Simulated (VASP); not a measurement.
# LaGaTe3 (Pm-3m) in VASP: further runs

The runs below take LaGaTe3 through single point, relaxation of cell and atoms, with PBEsol.

Everything below comes from runs of VASP 6.6.1. Logs are shortened: lines on timing, memory, paths and dates and some standing lists are left out, and cuts for length are marked.

### Step 1. The cell of the first run

Symmetry: Pm-3m, No. 221, cubic system. Conventional cell: a = 5.317 Å, b = 5.317 Å, c = 5.317 Å, α = 90.00°, β = 90.00°, γ = 90.00°. La (site symmetry m-3m) has 12 Te at 3.76 Å and 8 Ga at 4.60 Å within 4.9 Å. Ga (site symmetry m-3m) has 6 Te at 2.66 Å within 3.5 Å. Within 3.5 Å of Te (site symmetry 4/mmm) lie 2 Ga at 2.66 Å.

### Step 2. Single point, PBEsol

INCAR

```
ALGO = Normal
EDIFF = 1E-6
ENCUT = 500
GGA = PS
GGA_COMPAT = F
ISIF = 2
ISMEAR = 0
LASPH = T
LCHARG = F
LMAXMIX = 6
LREAL = F
LWAVE = F
NBANDS = 29
NELM = 200
PREC = Accurate
SIGMA = 0.02
```

KPOINTS

```
k-points
0
Gamma
  5 5 5
```

POSCAR

```
LaGaTe3
1.0
    5.3170163154      0.0000000000      0.0000000000
    0.0000000000      5.3170163154      0.0000000000
    0.0000000000      0.0000000000      5.3170163154
La Ga Te
1 1 3
Direct
    0.0000000000      0.0000000000      0.0000000000
    0.5000000000      0.5000000000      0.5000000000
    0.5000000000      0.5000000000      0.0000000000
    0.0000000000      0.5000000000      0.5000000000
    0.5000000000      0.0000000000      0.5000000000
```

Potentials or basis: VASP PAW PBE potentials, release 64 (La, Ga_d, Te).

Command:

```bash
$ cat potpaw_PBE.64/La/POTCAR potpaw_PBE.64/Ga_d/POTCAR potpaw_PBE.64/Te/POTCAR > POTCAR
$ mpirun -np 1 vasp_std > vasp.out
```

OUTCAR:

```text
EDIFF = 1E-6
   ENCUT = 500
   GGA = PS
   ISIF = 2
   ISMEAR = 0
   LASPH = T
   LREAL = F
   NELM = 200
   PREC = Accurate

 ion  position               nearest neighbor table
   1  0.000  0.000  0.000-
   2  0.500  0.500  0.500-   3 2.66   4 2.66   5 2.66   3 2.66   5 2.66   4 2.66
   3  0.500  0.500  0.000-   2 2.66   2 2.66
   4  0.000  0.500  0.500-   2 2.66   2 2.66
   5  0.500  0.000  0.500-   2 2.66   2 2.66

  LATTYP: Found a simple cubic cell.
 ALAT       =     5.3170163154

  Lattice vectors:

 A1 = (   5.3170163154,   0.0000000000,   0.0000000000)
 A2 = (   0.0000000000,   5.3170163154,   0.0000000000)
 A3 = (   0.0000000000,   0.0000000000,   5.3170163154)

Analysis of symmetry for initial positions (statically):
=====================================================================
 Subroutine PRICEL returns:
 Original cell was already a primitive cell.

 Routine SETGRP: Setting up the symmetry group for a
 simple cubic supercell.

 Subroutine GETGRP returns: Found 48 space group operations
 (whereof 48 operations were pure point group operations)
 out of a pool of 48 trial point group operations.

The static configuration has the point symmetry O_h .

Analysis of symmetry for dynamics (positions and initial velocities):
=====================================================================
 Subroutine PRICEL returns:
 Original cell was already a primitive cell.

 Routine SETGRP: Setting up the symmetry group for a
 simple cubic supercell.

 Subroutine GETGRP returns: Found 48 space group operations
 (whereof 48 operations were pure point group operations)
 out of a pool of 48 trial point group operations.

The dynamic configuration has the point symmetry O_h .

 Subroutine INISYM returns: Found 48 space group operations
 (whereof 48 operations are pure point group operations),
 and found     1 'primitive' translations

----------------------------------------------------------------------------------------

                                     Primitive cell

  volume of cell :     150.3156

  direct lattice vectors                    reciprocal lattice vectors
     5.317016315  0.000000000  0.000000000     0.188075406  0.000000000  0.000000000
     0.000000000  5.317016315  0.000000000     0.000000000  0.188075406  0.000000000
     0.000000000  0.000000000  5.317016315     0.000000000  0.000000000  0.188075406

[... 73 lines left out ...]
   NELM   =    200;   NELMIN=  2; NELMDL= -5     # of ELM steps
   EDIFF  = 0.1E-05   stopping-criterion for ELM
   LREAL  =      F    real-space projection
   EDIFFG = 0.1E-04   stopping-criterion for IOM
   NSW    =      0    number of steps for IOM
   IBRION =     -1    ionic relax: 0-MD 1-quasi-New 2-CG
   NFREE  =      0    steps in history (QN), initial steepest desc. (CG)
   ISIF   =      2    stress and relaxation
   ISYM   =      2    0-nonsym 1-usesym 2-fastsym
   POTIM  = 0.5000    time-step for ionic-motion
   TEBEG  =    0.0;   TEEND  =   0.0 temperature during run
   PSTRESS=    0.0 pullay stress
   NELECT =      42.0000    total number of electrons
   NUPDOWN=      -1.0000    fix difference up-down
   EMIN   =  10.00;   EMAX   =-10.00  energy-range for DOS
   EFERMI =   0.00;   METHOD = LEGACY
   ISMEAR =     0;   SIGMA  =   0.02  broadening in eV -4-tet -1-fermi 0-gaus
   EFERMI_NEDOS =   21; number of points for ismear=-14 and -15
   IALGO  =     38    algorithm
   IMIX   =      4    mixing-type and parameters
     AMIX     =   0.40;   BMIX     =  1.00
     AMIX_MAG =   1.60;   BMIX_MAG =  1.00
  volume/ion in A,a.u.               =      30.06       202.88
  Fermi-wavevector in a.u.,A,eV,Ry     =   1.070262  2.022501 15.584927  1.145460
  Thomas-Fermi vector in A             =   2.205966
   LORBIT       =      0    0 simple, 1 ext, 2 COOP (PROOUT), +10 PAW based schemes
   GGA     = PS    functional components
   LHFCALC =     F    Hartree Fock is set to
   AEXX    =    0.0000 exact exchange contribution
   IVDW    =     0    specifies the selected vdW correction
   LEPSILON=     F    determine dielectric tensor
   LRPA    =     F    only Hartree local field effects (RPA)
 non-spin polarized calculation
 Gauss-broadening in eV      SIGMA  =   0.02
  energy-cutoff  :      500.00
  volume of cell :      150.32
 maximum number of plane-waves:      3832
 NGX is ok and might be reduce to    40
   NGX = 19   NGY = 19   NGZ = 19

 number of electron      41.9999991 magnetization

 Free energy of the ion-electron system (eV)
  ---------------------------------------------------
  ext. energy  EPLUGINS =         0.00000000
  ---------------------------------------------------
  free energy    TOTEN  =       -21.77569242 eV

  energy without entropy =      -21.77222788  energy(sigma->0) =      -21.77396015

 E-fermi :   6.7859     XC(G=0):  -9.7554

 val. band max:        6.7738080671   @ k =   0.4000   0.4000   0.0000
 cond. band min:       6.7904217434   @ k =   0.4000   0.4000   0.2000
 fundamental gap:      0.0166136763
 Fermi energy:         6.7859357587

 k-point     1 :       0.0000    0.0000    0.0000
  band No.  band energies     occupation
      1     -27.0850      2.00000
      2     -10.6706      2.00000
      3     -10.6706      2.00000
      4     -10.6706      2.00000
      5      -8.4055      2.00000
      6      -8.4055      2.00000
[... 309 lines left out ...]
     28       8.1010      0.00000
     29       8.1550      0.00000

------------------------ aborting loop because EDIFF is reached ----------------------------------------

  FORCE on cell =-STRESS in cart. coord.  units (eV):
  Direction    XX          YY          ZZ          XY          YZ          ZX
  --------------------------------------------------------------------------------------
  -------------------------------------------------------------------------------------
  Total        0.0797950      0.0797950      0.0797950      0.0000000      0.0000000      0.0000000
  in kB        0.8505158      0.8505158      0.8505158      0.0000000      0.0000000      0.0000000
  external PRESSURE =       0.8505158 kB  Pullay stress =       0.0000000 kB

 VOLUME and BASIS-vectors are now :
 -----------------------------------------------------------------------------
  energy-cutoff  :      500.00
  volume of cell :      150.32
      direct lattice vectors                 reciprocal lattice vectors
     5.317016315  0.000000000  0.000000000     0.188075406  0.000000000  0.000000000
     0.000000000  5.317016315  0.000000000     0.000000000  0.188075406  0.000000000
     0.000000000  0.000000000  5.317016315     0.000000000  0.000000000  0.188075406

 POSITION                                       TOTAL-FORCE (eV/Angst)
 -----------------------------------------------------------------------------------
      0.00000      0.00000      0.00000         0.000000      0.000000      0.000000
      2.65851      2.65851      2.65851         0.000000      0.000000      0.000000
      2.65851      2.65851      0.00000         0.000000      0.000000      0.000000
      0.00000      2.65851      2.65851         0.000000      0.000000      0.000000
      2.65851      0.00000      2.65851         0.000000      0.000000      0.000000
 -----------------------------------------------------------------------------------
    total drift:                               -0.000000      0.000000     -0.000000

  FREE ENERGIE OF THE ION-ELECTRON SYSTEM (eV)
  ---------------------------------------------------
  free  energy   TOTEN  =       -21.7756924193 eV

  energy  without entropy=      -21.7722278777  energy(sigma->0) =      -21.77396015
```

OSZICAR:

```text
N       E                     dE             d eps       ncg     rms          rms(c)
DAV:   1     0.331924317444E+03    0.33192E+03   -0.16277E+04   580   0.169E+03
DAV:   2     0.353276530378E+02   -0.29660E+03   -0.27957E+03   713   0.354E+02
DAV:   3    -0.175033212679E+02   -0.52831E+02   -0.49735E+02   721   0.143E+02
DAV:   4    -0.218406364371E+02   -0.43373E+01   -0.42114E+01  1026   0.367E+01
DAV:   5    -0.220131610161E+02   -0.17252E+00   -0.17110E+00   899   0.601E+00    0.902E+00
DAV:   6    -0.218066475543E+02    0.20651E+00   -0.93264E-01  1062   0.743E+00    0.577E+00
DAV:   7    -0.217840804379E+02    0.22567E-01   -0.15185E-01   940   0.423E+00    0.184E+00
DAV:   8    -0.217752281725E+02    0.88523E-02   -0.72342E-02  1076   0.146E+00    0.356E-01
DAV:   9    -0.217750499060E+02    0.17827E-03   -0.77162E-03   939   0.689E-01    0.136E-01
DAV:  10    -0.217754355279E+02   -0.38562E-03   -0.19323E-03  1004   0.246E-01    0.102E-01
DAV:  11    -0.217755836169E+02   -0.14809E-03   -0.47541E-04  1048   0.105E-01    0.550E-02
DAV:  12    -0.217756770437E+02   -0.93427E-04   -0.36832E-04   924   0.919E-02    0.134E-02
DAV:  13    -0.217756901550E+02   -0.13111E-04   -0.76184E-05  1152   0.267E-02    0.941E-03
DAV:  14    -0.217756921229E+02   -0.19678E-05   -0.14825E-05   947   0.187E-02    0.291E-03
DAV:  15    -0.217756924193E+02   -0.29645E-06   -0.15119E-06   872   0.637E-03
   1 F= -.21775692E+02 E0= -.21773960E+02  d E =-.346454E-02
```

stdout:

```text
POSCAR found type information on POSCAR LaGaTe
 POSCAR found :  3 types and       5 ions
 scaLAPACK will be used
 -----------------------------------------------------------------------------
|                                                                             |
|                                                                             |
|     You enforced a specific xc type in the INCAR file but a different       |
|     I HOPE YOU KNOW WHAT YOU ARE DOING!                                     |
|                                                                             |
 -----------------------------------------------------------------------------

 LDA part: xc-table for (Slater+PW92), standard interpolation
 POSCAR, INCAR and KPOINTS ok, starting setup
 FFT: planning ... GRIDC
 FFT: planning ... GRID_SOFT
 FFT: planning ... GRID
 WAVECAR not read
 entering main loop
```

Run time: 32 s. Hardware: 1 thread of Intel Xeon (Emerald Rapids), shared host; peak memory 0.27 GiB.

Results:

| Quantity | Value |
| --- | --- |
| Free energy | -21.7757 eV |
| Pressure | 0.1 GPa |
| Band gap on the k mesh | zero (bands 21 and 22 overlap by 0.85 eV) |

Caveat: the PAW data sets were made with another functional, which shifts forces and pressure a little; spin-orbit coupling is left out, which moves the levels of the heavy elements.

### Step 3. Single point, PBEsol

This run uses another cell than the first one, of 29.89 Å³/atom.

INCAR

```
PREC = Accurate ; ENCUT = 500
EDIFF = 1E-6 ; ISMEAR = 0
SIGMA = 0.02 ; LREAL = False
LASPH = True ; NELM = 200
ALGO = Normal ; ISIF = 2
LWAVE = False ; LCHARG = False
GGA = PS ; NBANDS = 29
GGA_COMPAT = False ; LMAXMIX = 6
```

KPOINTS

```
Automatic mesh
0
Gamma
  4 4 4
```

POSCAR, as its differences from that of step 2:

```diff
@@ -2,5 +2,5 @@
 1.0
-    5.3170163154      0.0000000000      0.0000000000
-    0.0000000000      5.3170163154      0.0000000000
-    0.0000000000      0.0000000000      5.3170163154
+    5.3070572190      0.0000000000      0.0000000000
+    0.0000000000      5.3070572190      0.0000000000
+    0.0000000000      0.0000000000      5.3070572190
 La Ga Te
```

Potentials or basis: VASP PAW PBE potentials, release 64 (La, Ga_d, Te).

Command:

```bash
$ cat potpaw_PBE.64/La/POTCAR potpaw_PBE.64/Ga_d/POTCAR potpaw_PBE.64/Te/POTCAR > POTCAR
$ mpirun -np 1 vasp_std > vasp.out
```

OUTCAR:

```text
PREC = Accurate
   ENCUT = 500
   EDIFF = 1E-6
   ISMEAR = 0
   LREAL = False
   LASPH = True
   NELM = 200
   ISIF = 2
   GGA = PS

 ion  position               nearest neighbor table
   1  0.000  0.000  0.000-
   2  0.500  0.500  0.500-   3 2.65   4 2.65   5 2.65   3 2.65   5 2.65   4 2.65
   3  0.500  0.500  0.000-   2 2.65   2 2.65
   4  0.000  0.500  0.500-   2 2.65   2 2.65
   5  0.500  0.000  0.500-   2 2.65   2 2.65

  LATTYP: Found a simple cubic cell.
[... 504 lines left out ...]
  Direction    XX          YY          ZZ          XY          YZ          ZX
  --------------------------------------------------------------------------------------
  -------------------------------------------------------------------------------------
  Total        0.0326557      0.0326557      0.0326557     -0.0000000     -0.0000000      0.0000000
  in kB        0.3500321      0.3500321      0.3500321     -0.0000000     -0.0000000      0.0000000
  external PRESSURE =       0.3500321 kB  Pullay stress =       0.0000000 kB

 VOLUME and BASIS-vectors are now :
 -----------------------------------------------------------------------------
  energy-cutoff  :      500.00
  volume of cell :      149.47
      direct lattice vectors                 reciprocal lattice vectors
     5.307057219  0.000000000  0.000000000     0.188428343  0.000000000  0.000000000
     0.000000000  5.307057219  0.000000000     0.000000000  0.188428343  0.000000000
     0.000000000  0.000000000  5.307057219     0.000000000  0.000000000  0.188428343

 POSITION                                       TOTAL-FORCE (eV/Angst)
 -----------------------------------------------------------------------------------
      0.00000      0.00000      0.00000         0.000000      0.000000      0.000000
      2.65353      2.65353      2.65353         0.000000      0.000000      0.000000
      2.65353      2.65353      0.00000         0.000000      0.000000      0.000000
      0.00000      2.65353      2.65353         0.000000      0.000000      0.000000
      2.65353      0.00000      2.65353         0.000000      0.000000      0.000000
 -----------------------------------------------------------------------------------
    total drift:                               -0.000000      0.000000     -0.000000

  FREE ENERGIE OF THE ION-ELECTRON SYSTEM (eV)
  ---------------------------------------------------
  free  energy   TOTEN  =       -21.7735907567 eV

  energy  without entropy=      -21.7716624714  energy(sigma->0) =      -21.77262661
```

stdout:

```text
POSCAR found type information on POSCAR LaGaTe
 POSCAR found :  3 types and       5 ions
 scaLAPACK will be used
 -----------------------------------------------------------------------------
|                                                                             |
|                                                                             |
|     You enforced a specific xc type in the INCAR file but a different       |
|     I HOPE YOU KNOW WHAT YOU ARE DOING!                                     |
|                                                                             |
 -----------------------------------------------------------------------------

 LDA part: xc-table for (Slater+PW92), standard interpolation
 POSCAR, INCAR and KPOINTS ok, starting setup
 FFT: planning ... GRIDC
 FFT: planning ... GRID_SOFT
 FFT: planning ... GRID
 WAVECAR not read
 entering main loop
```

Wall time 57 s (1 thread of Intel Xeon 8481C, shared host); peak memory 0.27 GiB.

Results:

```yaml
Free_energy: -21.7736 eV
Pressure: 0.0 GPa
Band_gap_on_the_k_mesh: zero (bands 21 and 22 overlap by 1.07 eV)
```

Levels at points of the mesh, in eV from the Fermi level:
| k point | band 19 | band 20 | band 21 | band 22 | band 23 | band 24 |
| --- | --- | --- | --- | --- | --- | --- |
| (0.00, 0.00, 0.00) | -1.02 | -0.21 | -0.21 | -0.21 | 0.93 | 0.93 |
| (0.50, 0.00, 0.00) | -1.84 | -0.94 | -0.94 | 1.17 | 1.25 | 1.29 |
| (0.50, 0.50, 0.00) | -1.84 | 0.09 | 0.38 | 1.23 | 1.23 | 1.28 |
| (0.50, 0.50, 0.50) | 0.55 | 0.55 | 0.55 | 1.27 | 1.27 | 1.27 |

Caveat: the PAW data sets were made with another functional, which shifts forces and pressure a little; spin-orbit coupling is left out, which moves the levels of the heavy elements.

### Step 4. Relaxation of cell and atoms, PBEsol

INCAR

```
  PREC = Accurate
  ENCUT = 500
  EDIFF = 1E-7
  ISMEAR = 0
  SIGMA = 0.02
  LREAL = F
  LASPH = T
  NELM = 200
  ALGO = Normal
  ISIF = 3
  LWAVE = F
  LCHARG = F
  GGA = PS
  IBRION = 2
  NSW = 60
  EDIFFG = -0.01
  GGA_COMPAT = F
  NELMIN = 4
  LMAXMIX = 6
```

KPOINTS is that of step 3.

POSCAR, as its differences from that of step 3:

```diff
@@ -2,5 +2,5 @@
 1.0
-    5.3070572190      0.0000000000      0.0000000000
-    0.0000000000      5.3070572190      0.0000000000
-    0.0000000000      0.0000000000      5.3070572190
+    5.3170163154      0.0000000000      0.0000000000
+    0.0000000000      5.3170163154      0.0000000000
+    0.0000000000      0.0000000000      5.3170163154
 La Ga Te
```

Command:

```bash
$ cat potpaw_PBE.64/La/POTCAR potpaw_PBE.64/Ga_d/POTCAR potpaw_PBE.64/Te/POTCAR > POTCAR
$ mpirun -np 1 vasp_std > vasp.out
```

Run time: 2.1 min. Hardware: 1 thread of Intel Xeon 8481C, shared host; peak memory 0.27 GiB.

The run converged. Its results:

```
Free energy                           : -21.7736 eV
Relaxed volume                        : 29.91 Å³/atom
Relaxed cell                          : a = 5.308 Å, b = 5.308 Å, c = 5.308 Å, α = 90.00°, β = 90.00°, γ = 90.00°
Space group after relaxing (to 0.1 Å) : Pm-3m (No. 221)
Energy gained by relaxing             : 0.1 meV/atom
Ionic steps                           : 3
Pressure after relaxing               : 0.0 GPa
Band gap on the k mesh                : zero (bands 21 and 22 overlap by 1.07 eV)
```

Step by step:
| step | energy change (eV) | largest force (eV/Å) | pressure (GPa) | volume (Å³) |
| --- | --- | --- | --- | --- |
| 1 | 0.0000 | 0.0000 | -0.27 | 150.32 |
| 2 | -0.0005 | 0.0000 | 0.12 | 149.23 |
| 3 | -0.0006 | 0.0000 | 0.00 | 149.57 |

Final structure:
```yaml
crystal:
  lattice:
    - [5.30818, 0.00000, 0.00000]
    - [0.00000, 5.30818, 0.00000]
    - [0.00000, 0.00000, 5.30818]
  atoms:
    - { symbol: La, position: [0.00000, 0.00000, 0.00000] }
    - { symbol: Ga, position: [0.50000, 0.50000, 0.50000] }
    - { symbol: Te, position: [0.50000, 0.50000, 0.00000] }
    - { symbol: Te, position: [0.00000, 0.50000, 0.50000] }
    - { symbol: Te, position: [0.50000, 0.00000, 0.50000] }
```

Levels at points of the mesh, in eV from the Fermi level:
| k point | band 17 | band 18 | band 19 | band 20 | band 21 | band 22 | band 23 | band 24 | band 25 |
| --- | --- | --- | --- | --- | --- | --- | --- | --- | --- |
| (0.00, 0.00, 0.00) | -1.02 | -1.02 | -1.02 | -0.21 | -0.21 | -0.21 | 0.93 | 0.93 | 1.27 |
| (0.50, 0.00, 0.00) | -2.24 | -1.84 | -1.84 | -0.94 | -0.94 | 1.17 | 1.25 | 1.29 | 1.29 |
| (0.50, 0.50, 0.00) | -2.32 | -1.84 | -1.84 | 0.09 | 0.38 | 1.23 | 1.23 | 1.28 | 1.32 |
| (0.50, 0.50, 0.50) | 0.15 | 0.15 | 0.55 | 0.55 | 0.55 | 1.27 | 1.27 | 1.27 | 1.28 |

Caveat: the PAW data sets were made with another functional, which shifts forces and pressure a little; spin-orbit coupling is left out, which moves the levels of the heavy elements.

(Part 1 of 2 ends here.)

The gap in the log of VASP goes by the Fermi energy; the results here count the filled bands.